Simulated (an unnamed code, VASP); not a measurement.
## Cross-check of ZrN (ZrN strained to the junction's net) between VASP and the unnamed code

Aim: how closely do two programs agree when they are given the same cell, functional and k mesh? The cell is generated by rule, not measured, and may not be a known phase. The structure shown is the end of the unnamed-code relaxation below.

Program: the unnamed code. Level of theory: plane waves, with VASP 6.6.1 beside it; PBE. Results are calculated unless marked as measured.

The structure was built from a prototype and need not be the compound's stable phase.

**1. Starting point**

It takes space group R-3m (No. 166, trigonal). Conventional cell: a = 3.097 Å, b = 3.097 Å, c = 8.272 Å, α = 90.00°, β = 90.00°, γ = 120.00°. Nearest to Zr lie 6 N at 2.26 Å. Nearest to N lie 6 Zr at 2.26 Å. Farther neighbours and most contacts between anions are not listed.

Coordinates:

```cif
data_structure
_symmetry_space_group_name_H-M 'P 1'
_symmetry_Int_Tables_number 1
_cell_length_a 3.0970
_cell_length_b 3.0970
_cell_length_c 8.2721
_cell_angle_alpha 90.000
_cell_angle_beta 90.000
_cell_angle_gamma 120.000
_cell_volume 68.71
loop_
_atom_site_label
_atom_site_type_symbol
_atom_site_fract_x
_atom_site_fract_y
_atom_site_fract_z
_atom_site_occupancy
Zr1 Zr 0.00000 0.00000 0.00000 1
Zr2 Zr 0.66667 0.33333 0.33333 1
Zr3 Zr 0.33333 0.66667 0.66667 1
N4 N 0.33333 0.66667 0.16667 1
N5 N 0.00000 0.00000 0.50000 1
N6 N 0.66667 0.33333 0.83333 1
```

**2. The unnamed code: relaxation, PBE**

The unnamed code runs on its default PAW (the set named soft_2) files.

This run makes the geometry at which the two programs are then compared.

File input.yaml:

```yaml
crystal:
  lattice:
    - [3.097, 0.0, 0.0]
    - [-1.5485, 2.6820806755, 0.0]
    - [0.0, 0.0, 8.2343885018]
  atoms:
    - { symbol: Zr, position: [0.0, 0.0, 0.0] }
    - { symbol: "N", position: [0.3333333333, 0.6666666667, 0.1666666667] }
    - { symbol: Zr, position: [0.6666666667, 0.3333333333, 0.3333333333] }
    - { symbol: "N", position: [0.0, 0.0, 0.5] }
    - { symbol: Zr, position: [0.3333333333, 0.6666666667, 0.6666666667] }
    - { symbol: "N", position: [0.6666666667, 0.3333333333, 0.8333333333] }
kpoints:
  mp_grid: { grid: [12, 12, 4] }
scf:
  occupations: { method: fermi_dirac, width: 0.1 }
  max_iter: 150
hamiltonian:
  xc: pbe
relax:
  f_tol: 0.01
  max_steps: 40
  cell: { fix: [a, b, angles] }
```

Run with:

```console
dft run input.yaml --threads 4 --pin off --max-ram 16384MiB --backend cpu --events-out ev --progress --plain --runs-dir out
```

Numbers of over 12 decimals in the logs are rounded to 6 here.

The program printed:

```text
Engine: dft, aarch64-unknown-linux-gnu
Pseudopotentials: kind: paw
Pseudopotential: Zr, paw, valence charge 12, recommended cutoff 420 eV (normal), Zr.paw
Pseudopotential: N, paw, valence charge 5, recommended cutoff 420 eV (normal), N.paw
Functional definition: PBE
  parameter kappa = 0.804
  parameter beta = 0.066725
  exchange = pbe_x(kappa = kappa, mu = beta*pi^2/3)
  correlation = pbe_c(beta = beta)
Crystal: 6 atoms, lattice volume = 68.398 Å³
Basis set: ecut = 420 eV, 1359 PW (Γ), exchange–correlation on 48×48×120 points (8 copies of the dense FFT grid, shifted against one another)
Bands: 32, of which v1, the nominal top of the filled ones, is band 26 counted from 1 (25 counted from 0)
Symmetry: 36 space group operations
Space group: R-3m (ITA 166), of the structure as read, at distance tolerance 4.1e-5 Å
k-points: 69 of 576
Non-local potential: Zr, projectors of the file, l = 0: 3, l = 1: 2, l = 2: 2, l = 3: 2
Non-local potential: N, projectors of the file, l = 0: 2, l = 1: 2, l = 2: 1
PAW form: soft (Blöchl's): semilocal exchange-correlation on the pseudo side does not see the compensation charge
PAW one-centre angular grid: Zr, 590 points (default); XC on 64 Gauss nodes
PAW one-centre angular grid: N, 110 points (default); XC on 64 Gauss nodes
Initial density: superposition of atomic densities (neutral atoms: chi_scale 0, normalization atom), corrected by the library's trained network
Initial wavefunctions: pseudopotential atomic-orbital guess
Functional: x = pbe(κ = 0.804, μ = 0.219515), c = pbe(β = 0.066725)
SCF iter   1: F=—  HF=-13713.484180 eV  |F-HF|=—  |Δ(HF+E_count)|=         —  Δρ=2.16e-3  dr2=2.90e-3  ethr=1.77e-3  ⟨swp⟩=4.7  Hψ=8610  notcnv=0
preconditioner: auto → Kerker (q_TF=auto, 2.598 Å⁻¹)  [metal: Δε(μ)=0.031 eV  Ē_g=17.623 eV  σ=0.100 eV  W_gap=0.08  n_scr=24 (ndim 8)  ℏωp=30.1 eV  f_vac=0.000  D(μ)=1.68/eV (n_scr^D=4)]
SCF iter   2: F=—  HF=-13713.482088 eV  |F-HF|=—  |Δ(HF+E_count)|=   2.09e-3  Δρ=9.59e-4  dr2=4.47e-4  ethr=5.69e-6  ⟨swp⟩=2.0  Hψ=4454  notcnv=0
SCF iter   3: F=—  HF=-13713.482060 eV  |F-HF|=—  |Δ(HF+E_count)|=   2.82e-5  Δρ=3.78e-4  dr2=9.27e-5  ethr=8.77e-7  ⟨swp⟩=2.0  Hψ=2839  notcnv=0
SCF iter   4: F=—  HF=-13713.482066 eV  |F-HF|=—  |Δ(HF+E_count)|=   5.51e-6  Δρ=6.86e-5  dr2=2.78e-6  ethr=1.82e-7  ⟨swp⟩=2.9  Hψ=4062  notcnv=0
SCF iter   5: F=—  HF=-13713.482065 eV  |F-HF|=—  |Δ(HF+E_count)|=   3.38e-7  Δρ=1.37e-5  dr2=1.16e-7  ethr=5.45e-9  ⟨swp⟩=2.4  Hψ=3082  notcnv=0
SCF iter   6: F=-13713.482065 eV  HF=-13713.482065 eV  |F-HF|=2.47e-9  |Δ(HF+E_count)|=  7.51e-10  Δρ=3.72e-6  dr2=5.88e-9  ethr=1.96e-10  ⟨swp⟩=4.0  Hψ=6940  notcnv=0
SCF 1 converged in 6 iterations: F = -13713.482065 eV  dr2 = 5.88e-9
  greatest PAW one-centre occupation: 0.996 electrons in one spin orbital (limit 2), on the Zr atom at site 4 (counted from 0), in its partial waves of l = 0
relax step   1: F+E_penalty+E_count = -13713.48206537 eV  Δ(F+E_penalty+E_count) = +0.000e0 eV  max|allowed force component| = 1.794e-27 eV/Å  Δτ_max = 0.0000 Å  P = +17.549 GPa  Ω = 68.398 Å³  fix = [a, b, alpha, beta, gamma]  reactions: a +25.151, b +25.151 GPa  (6 SCF iters, dr2 threshold 1.00e-7 eV, accepted)
[...]
relax step   2: F+E_penalty+E_count = -13713.48157816 eV  Δ(F+E_penalty+E_count) = +4.872e-4 eV  max|allowed force component| = 2.725e-27 eV/Å  Δτ_max = 0.0000 Å  P = +14.947 GPa  Ω = 68.960 Å³  energy of the carried Pulay correction = -1.312e-3 eV  fix = [a, b, alpha, beta, gamma]  reactions: a +23.347, b +23.347 GPa  (5 SCF iters, dr2 threshold 6.00e-7 eV, accepted)
[...]
relax step   3: F+E_penalty+E_count = -13713.48360564 eV  Δ(F+E_penalty+E_count) = -2.027e-3 eV  max|allowed force component| = 1.503e-25 eV/Å  Δτ_max = 0.0000 Å  P = +16.082 GPa  Ω = 68.712 Å³  energy of the carried Pulay correction = -7.342e-4 eV  fix = [a, b, alpha, beta, gamma]  reactions: a +24.131, b +24.131 GPa  (4 SCF iters, dr2 threshold 6.00e-7 eV, accepted)
[...]
relax step   4: F+E_penalty+E_count = -13713.48444597 eV  Δ(F+E_penalty+E_count) = -8.403e-4 eV  max|allowed force component| = 2.497e-28 eV/Å  Δτ_max = 0.0000 Å  P = +16.098 GPa  Ω = 68.712 Å³  fix = [a, b, alpha, beta, gamma]  reactions: a +24.139, b +24.139 GPa  stress off target by 1.54e-2 GPa on what of the cell is left free  SCF on the basis re-selected at this cell (its energy is not comparable with the rows above)  (5 SCF iters)
basis re-selected at this cell: Δ(F+E_penalty+E_count) = -8.403e-4 eV, ΔP = +0.016 GPa vs the last step (what re-selecting the basis moved, of the pressure what is left beyond the Pulay correction that the steps carried, after the strain that the cell walked since its last selection, with what the two solves' SCF thresholds leave and, on support functions, any second-order correction that the steps lacked; it is no m [...]
SCF converged after 5 iterations
Free energy (F): -13713.484446 eV
Harris-Foulkes:  -13713.484446 eV  (|F-HF|=0.00e0)
Internal energy: -13713.427587 eV  (E = F + TS)
E sigma→0 (E₀):  -13713.456016 eV
Entropy (-TS):   -0.056859 eV (-9.477 meV/atom)
Fermi energy:    18.584421 eV
--- Per-component energies (eV) ---
  E_band       = -29.099990
  E_kinetic    = 1414.147463
  E_local      = -1778.739353  (includes V_loc(G=0)·N_el)
  E_nonlocal   = 370.195223
  E_hartree    = 538.980643
  E_xc         = -676.188205
  E_vxc        = -816.802328  (∫ρ·V_xc dr)
  E_paw        = -9242.138319  (= ΣΔE_a)
  E_vpaw       = -295.862615  (= ΣTr[D̂ρ^β])
  E_aug_tail   = 0.000341  (compensation charges beyond the density's cutoff)
  E_ewald      = -4339.685380
  E_smearing   = -0.056859  (= −TS)
  E_closure    = -0.000000  (closes the sum)
  Σ components = -13713.484446   (vs F -13713.484446, Δ=0.00e0)
--- Forces (eV/Å), atoms counted from 1 ---
  atom   1  Zr     0.00000000     0.00000000     0.00000000
  atom   2  N      0.00000000     0.00000000     0.00000000
  atom   3  Zr    -0.00000000    -0.00000000     0.00000000
  atom   4  N     -0.00000000     0.00000000     0.00000000
  atom   5  Zr     0.00000000     0.00000000     0.00000000
  atom   6  N      0.00000000     0.00000000    -0.00000000
  max |Σ_I F_I| component: 3.07e-28 eV/Å
--- Stress (GPa, compression-positive) ---
       24.139230      -0.000000       0.000000
       -0.000000      24.139230       0.000000
        0.000000       0.000000       0.015448
  P = ⅓ Tr σ = 16.0980 GPa (160.980 kbar)
--- Relaxed structure (3 steps of the walk, 3 accepted, 1 SCFs on fresh bases) ---
  F+E_penalty+E_count = -13713.48444597 eV   max|allowed force component| = 2.497e-28 eV/Å   (the final SCF, on the basis selected at the relaxed cell)
  cell:  # Å, volume = 68.7118 Å³
    - [3.097000, 0, 0]
    - [-1.548500, 2.682081, 0]
    - [0, 0, 8.272144]
  atoms:
    - { symbol: Zr, position: [0, 0, 0] }
    - { symbol: N, position: [0.333333, 0.666667, 0.166667] }
    - { symbol: Zr, position: [0.666667, 0.333333, 0.333333] }
    - { symbol: N, position: [0, 0, 0.5] }
    - { symbol: Zr, position: [0.333333, 0.666667, 0.666667] }
    - { symbol: N, position: [0.666667, 0.333333, 0.833333] }
```

The job ended after 5.7 s (4 threads of Arm Neoverse V2, shared host; peak memory 0.46 GiB).

Reading the cycles: dr2 is the Hartree energy of the density residual (eV), the measure of convergence; HF is the Harris–Foulkes estimate of the energy, which meets the free energy F at convergence.

**3. VASP: single point, PBE**

The same cell, functional, mesh and smearing now go to VASP, with its own data sets.

Lines of VASP's logs that name or quote its potential files are left out.

File INCAR:

```
SYSTEM = ZrN
PREC = Accurate
ENCUT = 600
EDIFF = 1E-06
NELM = 120
ISMEAR = -1
SIGMA = 0.1
LREAL = .FALSE.
ALGO = Normal
GGA = PE
NBANDS = 31
LASPH = .TRUE.
LORBIT = 11
LWAVE = .FALSE.
LCHARG = .FALSE.
ISIF = 2
GGA_COMPAT = .FALSE.
KPAR = 2
```

File POSCAR:

```
ZrN
1.0
    3.0970000000      0.0000000000      0.0000000000
   -1.5485000000      2.6820806755      0.0000000000
    0.0000000000      0.0000000000      8.2721436033
Zr N
3 3
Direct
    0.0000000000      0.0000000000      0.0000000000
    0.6666666667      0.3333333333      0.3333333333
    0.3333333333      0.6666666667      0.6666666667
    0.3333333333      0.6666666667      0.1666666667
    0.0000000000      0.0000000000      0.5000000000
    0.6666666667      0.3333333333      0.8333333333
```

File KPOINTS:

```
Automatic mesh
0
Gamma
12 12 4
0 0 0
```

The projector-augmented-wave data sets are Zr_sv and N (PBE family, release 64).

Run with:

```console
mpirun -np 2 vasp_std
```

The program printed:

```text
[banner, memory and clock lines left out]
running    2 mpi-ranks, on    1 nodes
 distrk:  each k-point on    1 cores,    2 groups
 distr:  one band on    1 cores,    1 groups

 POSCAR found type information on POSCAR ZrN
 POSCAR found :  2 types and       6 ions
 LDA part: xc-table for (Slater+PW92), standard interpolation
 POSCAR, INCAR and KPOINTS ok, starting setup
 FFT: planning ... GRIDC
 FFT: planning ... GRID_SOFT
 FFT: planning ... GRID
 WAVECAR not read
 entering main loop
       N       E                     dE             d eps       ncg     rms          rms(c)
DAV:   1     0.548066054372E+03    0.54807E+03   -0.30933E+04  4278   0.189E+03
DAV:   2    -0.236497157044E+02   -0.57172E+03   -0.55845E+03  5086   0.508E+02
DAV:   3    -0.686004487243E+02   -0.44951E+02   -0.44495E+02  6638   0.126E+02
DAV:   4    -0.709489833486E+02   -0.23485E+01   -0.23447E+01  6339   0.246E+01
DAV:   5    -0.709983384243E+02   -0.49355E-01   -0.49348E-01  5917   0.366E+00    0.416E+01
DAV:   6    -0.606627962355E+02    0.10336E+02   -0.62583E+01  5000   0.410E+01    0.180E+01
DAV:   7    -0.606804090534E+02   -0.17613E-01   -0.54680E+00  6734   0.107E+01    0.101E+01
DAV:   8    -0.606687343921E+02    0.11675E-01   -0.26918E-01  5181   0.362E+00    0.986E-01
DAV:   9    -0.606600350121E+02    0.86994E-02   -0.11807E-01  5873   0.145E+00    0.696E-01
DAV:  10    -0.606594357924E+02    0.59922E-03   -0.16589E-02  5417   0.875E-01    0.193E-01
DAV:  11    -0.606594965232E+02   -0.60731E-04   -0.70334E-04  6486   0.199E-01    0.472E-02
DAV:  12    -0.606594705798E+02    0.25943E-04   -0.62289E-05  5796   0.471E-02    0.147E-02
DAV:  13    -0.606594709168E+02   -0.33703E-06   -0.27187E-06  4277   0.117E-02
   1 F= -.60659471E+02 E0= -.60631051E+02  d E =-.568394E-01
```

Parts of OUTCAR (step 3):

```text
ion  position               nearest neighbor table
   1  0.000  0.000  0.000-   4 2.26   6 2.26   4 2.26   6 2.26   6 2.26   4 2.26   2 3.29   3 3.29
                             3 3.29   2 3.29   3 3.29   2 3.29
   2  0.667  0.333  0.333-   4 2.26   4 2.26   4 2.26   5 2.26   5 2.26   5 2.26   1 3.29   1 3.29
                             1 3.29   3 3.29   3 3.29   3 3.29
   3  0.333  0.667  0.667-   6 2.26   6 2.26   6 2.26   5 2.26   5 2.26   5 2.26   1 3.29   1 3.29
                             1 3.29   2 3.29   2 3.29   2 3.29
   4  0.333  0.667  0.167-   2 2.26   2 2.26   2 2.26   1 2.26   1 2.26   1 2.26
   5  0.000  0.000  0.500-   2 2.26   3 2.26   3 2.26   2 2.26   2 2.26   3 2.26
   6  0.667  0.333  0.833-   3 2.26   3 2.26   3 2.26   1 2.26   1 2.26   1 2.26

  LATTYP: Found a hexagonal cell.
 ALAT       =     3.0970000000
 C/A-ratio  =     2.6710182768

 Subroutine GETGRP returns: Found 12 space group operations
 (whereof 12 operations were pure point group operations)

The static configuration has the point symmetry D_3d.

 Found     69 irreducible k-points:

   k-points           NKPTS =     69   k-points in BZ     NKDIM =     69   number of bands    NBANDS=     31

   dimension x,y,z NGX =    28 NGY =   28 NGZ =   70
   dimension x,y,z NGXF=    56 NGYF=   56 NGZF=  140

   ENCUT  =  600.0 eV  44.10 Ry    6.64 a.u.   6.19  6.19 16.52*2*pi/ulx,y,z

   NELECT =      51.0000    total number of electrons

 k-points in reciprocal lattice and weights: Automatic mesh
   0.00000000  0.00000000  0.00000000       0.002
   0.08333333  0.00000000  0.00000000       0.010
   0.16666667  0.00000000  0.00000000       0.010
   0.25000000 -0.00000000  0.00000000       0.010
   0.33333333  0.00000000  0.00000000       0.010
   0.41666667 -0.00000000  0.00000000       0.010
   0.50000000 -0.00000000  0.00000000       0.005
   0.08333333  0.08333333  0.00000000       0.010
   0.16666667  0.08333333  0.00000000       0.021
[...]
0.33333333  0.25000000  0.50000000       0.021
   0.33333333  0.33333333  0.50000000       0.003

 average (electrostatic) potential at core
       1 -71.4778       2 -71.4778       3 -71.4778       4 -56.8904       5 -56.8904
       6 -56.8904

 E-fermi :  12.5704

 k-point     1 :       0.0000    0.0000    0.0000
  band No.  band energies     occupation
    ...
     23      10.1158      2.00000
     24      10.1158      2.00000
     25      11.3419      1.99999
     26      12.5247      1.22474
     27      12.5247      1.22474
     28      14.0237      0.00000
     29      14.0237      0.00000
     30      14.4594      0.00000
     31      14.4600      0.00000

 k-point     2 :       0.0833    0.0000    0.0000
  band No.  band energies     occupation
    ...
     22       9.2003      2.00000
     23       9.5636      2.00000
     24       9.8430      2.00000
     25      11.5431      1.99993
     26      12.5531      1.08606
     27      12.7921      0.19651
     28      13.3150      0.00117
     29      13.9063      0.00000
     30      14.3214      0.00000
     31      14.7842      0.00000

 k-point     3 :       0.1667    0.0000    0.0000
  band No.  band energies     occupation
    ...
     22       8.3579      2.00000
     23       8.7501      2.00000
     24       9.2651      2.00000
     25      11.8165      1.99894
     26      12.2163      1.94364
     27      12.8424      0.12360
     28      13.4764      0.00023
     29      14.1446      0.00000
     30      14.3333      0.00000
     31      15.3075      0.00000

  Total       10.4324404     10.4324404      0.0993347      0.0000000      0.0000000     -0.0000000
  in kB      243.2570230    243.2570230      2.3162229      0.0000000      0.0000000     -0.0000000
  external PRESSURE =     162.9434229 kB  Pullay stress =       0.0000000 kB

  energy-cutoff  :      600.00
  volume of cell :       68.71
      direct lattice vectors                 reciprocal lattice vectors
     3.097000000  0.000000000  0.000000000     0.322893122  0.186422431  0.000000000
    -1.548500000  2.682080675  0.000000000     0.000000000  0.372844862  0.000000000
     0.000000000  0.000000000  8.272143603     0.000000000  0.000000000  0.120887650

 POSITION                                       TOTAL-FORCE (eV/Angst)
 -----------------------------------------------------------------------------------
      0.00000      0.00000      0.00000         0.000000      0.000000     -0.000000
      1.54850      0.89403      2.75738         0.000000      0.000000     -0.000000
     -0.00000      1.78805      5.51476        -0.000000     -0.000000      0.000000
     -0.00000      1.78805      1.37869         0.000000      0.000000      0.000000
      0.00000      0.00000      4.13607         0.000000      0.000000     -0.000000
      1.54850      0.89403      6.89345         0.000000      0.000000     -0.000000
 -----------------------------------------------------------------------------------
    total drift:                               -0.000000      0.000000      0.000000

  FREE ENERGIE OF THE ION-ELECTRON SYSTEM (eV)
  ---------------------------------------------------
  free  energy   TOTEN  =       -60.6594709168 eV

  energy  without entropy=      -60.6026315242  energy(sigma->0) =      -60.63105122

 total charge
# of ion       s       p       d       tot
------------------------------------------
    1        2.173   6.045   1.741   9.959
    2        2.173   6.045   1.741   9.959
    3        2.173   6.045   1.741   9.959
    4        1.244   2.497   0.000   3.741
    5        1.244   2.497   0.000   3.741
    6        1.244   2.497   0.000   3.741
--------------------------------------------------
tot         10.251  25.625   5.224  41.100

[... 3 further parts left out ...]
```

The run ends at a pressure of 16.29 GPa.

**4. Differences**

Known differences besides the potentials themselves: the cutoff is 420 eV in the unnamed code and 600 eV in VASP; the unnamed code's pressure holds a Pulay correction, VASP's none. Total energies have different zeros and are not compared.

Both answers:

```tsv
quantity	unnamed code	VASP	difference
pressure (GPa)	16.10	16.29	-0.20
```

**5. What came out**

| Item | Value |
| --- | --- |
| difference in pressure (single point, PBE) | -0.20 GPa |

**Reading.** The difference in pressure is -0.20 GPa (single point, PBE), within the 1 GPa picked in this series as the mark of a large difference. Such differences can come from data sets, numerical settings and the points named under the comparisons, not from the functional's error against experiment.

[Lines on the potential files, build, host, timing and source positions are cut from VASP's logs without a mark.]

[Logs are printed without paths, hosts, clocks, repeated set-up lines and the standing remarks that a program may print on its own settings, such as how far it seeks lower states.]

[Hosts, paths, dates, database ids (printed as entryN), source tags and the programs' standing remarks are cut or masked in the printed files.]

[VASP runs that did not converge can be left out without a line of their own.]
